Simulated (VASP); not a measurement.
Output of a VASP run:

OUTCAR:
```
 ion  position               nearest neighbor table
   1  0.995  0.006  0.014-
   2  0.504  0.502  0.501-   3 3.14   4 3.16   5 3.17   5 3.17   4 3.17   3 3.20
   3  0.499  0.997  0.492-   2 3.14   2 3.20
   4  0.004  0.495  0.492-   2 3.16   2 3.17
   5  0.498  0.499  0.001-   2 3.17   2 3.17
  LATTYP: Found a simple cubic cell.
 ALAT       =     6.3363140000
 Subroutine PRICEL returns:
 Original cell was already a primitive cell.
 Subroutine GETGRP returns: Found  1 space group operations
The static configuration has the point symmetry C_1 .
The dynamic configuration has the point symmetry C_1 .
 Subroutine INISYM returns: Found  1 space group operations
 Subroutine IBZKPT returns following result:
 Found     14 irreducible k-points:

 Following reciprocal coordinates:
            Coordinates               Weight
  0.000000  0.000000  0.000000      1.000000
  0.333333  0.000000  0.000000      2.000000
  0.000000  0.333333  0.000000      2.000000
  0.000000  0.000000  0.333333      2.000000
  0.333333  0.333333  0.000000      2.000000
  0.000000  0.333333  0.333333      2.000000
  0.333333  0.000000  0.333333      2.000000
 -0.333333  0.333333  0.000000      2.000000
 -0.333333  0.000000  0.333333      2.000000
  0.000000 -0.333333  0.333333      2.000000
  0.333333  0.333333  0.333333      2.000000
 -0.333333  0.333333  0.333333      2.000000
 -0.333333 -0.333333  0.333333      2.000000
  0.333333 -0.333333  0.333333      2.000000
   k-points           NKPTS =     14   k-points in BZ     NKDIM =     14   number of bands    NBANDS=     26
   number of dos      NEDOS =    301   number of ions     NIONS =      5
   total plane-waves  NPLWV =  46656
   dimension x,y,z NGX =    36 NGY =   36 NGZ =   36
   dimension x,y,z NGXF=    72 NGYF=   72 NGZF=   72
   ions per type =               1   1   3
   PREC   = accura    normal or accurate (medium, high low for compatibility)
   ISTART =      0    job   : 0-new  1-cont  2-samecut
   ICHARG =      2    charge: 1-file 2-atom 10-const
   ISPIN  =      1    spin polarized calculation?
   LNONCOLLINEAR =      F non collinear calculations
   LSORBIT =      F    spin-orbit coupling
   INIWAV =      1    electr: 0-lowe 1-rand  2-diag
   ENCUT  =  300.0 eV  22.05 Ry    4.70 a.u.   8.95  8.95  8.95*2*pi/ulx,y,z
   NELM   =    100;   NELMIN=  2; NELMDL= -5     # of ELM steps
   EDIFF  = 0.1E-05   stopping-criterion for ELM
   LREAL  =      F    real-space projection
   NLSPLINE    = F    spline interpolate recip. space projectors
   LMAXMIX     =    4 max onsite mixed and CHGCAR
   VOSKOWN=      0    Vosko Wilk Nusair interpolation
   EDIFFG = 0.1E-04   stopping-criterion for IOM
   NSW    =      0    number of steps for IOM
   NBLOCK =      1;   KBLOCK =      1    inner block; outer block
   IBRION =     -1    ionic relax: 0-MD 1-quasi-New 2-CG
   NFREE  =      0    steps in history (QN), initial steepest desc. (CG)
   ISIF   =      2    stress and relaxation
   ISYM   =      2    0-nonsym 1-usesym 2-fastsym
   TEIN   =    0.0    initial temperature
   TEBEG  =    0.0;   TEEND  =   0.0 temperature during run
   SMASS  =  -3.00    Nose mass-parameter (am)
   PSTRESS=    0.0 pullay stress
   NELECT =      44.0000    total number of electrons
   EFERMI =   0.00;   METHOD = LEGACY
   ISMEAR =    -1;   SIGMA  =   0.05  broadening in eV -4-tet -1-fermi 0-gaus
   IALGO  =     38    algorithm
   LDIAG  =      T    sub-space diagonalisation (order eigenvalues)
   IMIX   =      4    mixing-type and parameters
     AMIX     =   0.40;   BMIX     =  1.00
     AMIX_MAG =   1.60;   BMIX_MAG =  1.00
     AMIN     =   0.10
   GGA     = PE    functional components
   VOSKOWN =     0    Vosko Wilk Nusair interpolation
   LHFCALC =     F    Hartree Fock is set to
   LHFONE  =     F    Hartree Fock one center treatment
   AEXX    =    0.0000 exact exchange contribution
   IVDW    =     0    specifies the selected vdW correction
   LEPSILON=     F    determine dielectric tensor
...
```

OSZICAR:
```
       N       E                     dE             d eps       ncg     rms          rms(c)
DAV:   1     0.281254444088E+03    0.28125E+03   -0.13799E+04   776   0.102E+03
DAV:   2     0.144228547203E+02   -0.26683E+03   -0.26074E+03   958   0.245E+02
DAV:   3    -0.135922955800E+02   -0.28015E+02   -0.27954E+02   848   0.965E+01
DAV:   4    -0.144716216604E+02   -0.87933E+00   -0.87838E+00  1012   0.207E+01
DAV:   5    -0.144903322174E+02   -0.18711E-01   -0.18708E-01   930   0.246E+00    0.390E+00
DAV:   6    -0.142100882225E+02    0.28024E+00   -0.52606E-01   814   0.372E+00    0.259E+00
DAV:   7    -0.141851950919E+02    0.24893E-01   -0.31751E-01   890   0.234E+00    0.105E+00
DAV:   8    -0.141897777466E+02   -0.45827E-02   -0.45185E-02   820   0.148E+00    0.250E-01
DAV:   9    -0.141897416440E+02    0.36103E-04   -0.59355E-03   864   0.543E-01    0.961E-02
DAV:  10    -0.141898481336E+02   -0.10649E-03   -0.73225E-04   812   0.158E-01    0.491E-02
DAV:  11    -0.141899370002E+02   -0.88867E-04   -0.39718E-04   866   0.111E-01    0.342E-02
DAV:  12    -0.141899375559E+02   -0.55573E-06   -0.24983E-05   918   0.304E-02    0.236E-02
DAV:  13    -0.141899365190E+02    0.10369E-05   -0.15863E-06   590   0.843E-03    0.102E-02
DAV:  14    -0.141899357650E+02    0.75402E-06   -0.28931E-06   628   0.110E-02
   1 F= -.14189936E+02 E0= -.14189936E+02  d E =-.882545E-10
```

OUTCAR:
```
------------------------ aborting loop because EDIFF is reached ----------------------------------------
  FORCE on cell =-STRESS in cart. coord.  units (eV):
  Direction    XX          YY          ZZ          XY          YZ          ZX
  --------------------------------------------------------------------------------------
  Total       -1.1355120     -1.1128976     -1.1195529      0.0006488      0.0142526     -0.0065085
  in kB       -7.1514192     -7.0089948     -7.0509091      0.0040861      0.0897627     -0.0409901
  external PRESSURE =      -7.0704410 kB  Pullay stress =       0.0000000 kB
  volume of cell :      254.40
      direct lattice vectors                 reciprocal lattice vectors
     6.336314000  0.000000000  0.000000000     0.157820462  0.000000000  0.000000000
     0.000000000  6.336314000  0.000000000     0.000000000  0.157820462  0.000000000
     0.000000000  0.000000000  6.336314000     0.000000000  0.000000000  0.157820462
 POSITION                                       TOTAL-FORCE (eV/Angst)
 -----------------------------------------------------------------------------------
      6.30484      0.03970      0.09080         0.004405      0.000493      0.003023
      3.19601      3.18164      3.17411        -0.019913     -0.018104     -0.017748
      3.16406      6.31683      3.11917         0.019557      0.011766      0.028686
      0.02312      3.13770      3.11477        -0.028787      0.009326      0.031054
      3.15275      3.16491      0.00561         0.024737     -0.003481     -0.045014
 -----------------------------------------------------------------------------------
    total drift:                               -0.002069     -0.001628     -0.000827
  FREE ENERGIE OF THE ION-ELECTRON SYSTEM (eV)
  ---------------------------------------------------
  free  energy   TOTEN  =       -14.1899357650 eV

  energy  without entropy=      -14.1899357649  energy(sigma->0) =      -14.18993576
```
(Selected blocks of OUTCAR.)

**POSCAR**
```
CsSnI3
1
    6.3363140000     0.0000000000     0.0000000000
    0.0000000000     6.3363140000     0.0000000000
    0.0000000000     0.0000000000     6.3363140000
Cs Sn I
1 1 3
Direct
 -0.0049670000   0.0062650000   0.0143300000
  0.5043950000   0.5021280000   0.5009400000
  0.4993540000  -0.0030750000   0.4922690000
  0.0036490000   0.4951940000   0.4915750000
  0.4975690000   0.4994880000   0.0008860000
```

Write an INCAR and KPOINTS that could have produced this output.

This is not unique; one that fits is the input of the run itself, PBE GGA, plane waves, VASP's PBE PAW potentials (set 64).

### INCAR
```
SYSTEM = CsSnI3
PREC = Accurate; ENCUT = 300; LREAL = .FALSE.
LASPH = .TRUE.
EDIFF = 1E-6; NELM = 100; ALGO = Normal
LMAXMIX = 4
ISMEAR = -1; SIGMA = 0.05
GGA = PE
ISIF = 2
LWAVE = .FALSE.; LCHARG = .FALSE.
```

**KPOINTS**
```
Regular mesh
0
G
 3 3 3
```

POTCAR, in this order: Cs_sv Sn_d I (PBE.64 set). Program: vasp_std.

At this cut-off the stress carries a Pulay error, which pulls relaxed volumes low.

The structure is a typed CsSnI3 crystal (Pm-3m). The cell was not relaxed at this level, atoms are displaced from their ideal sites.
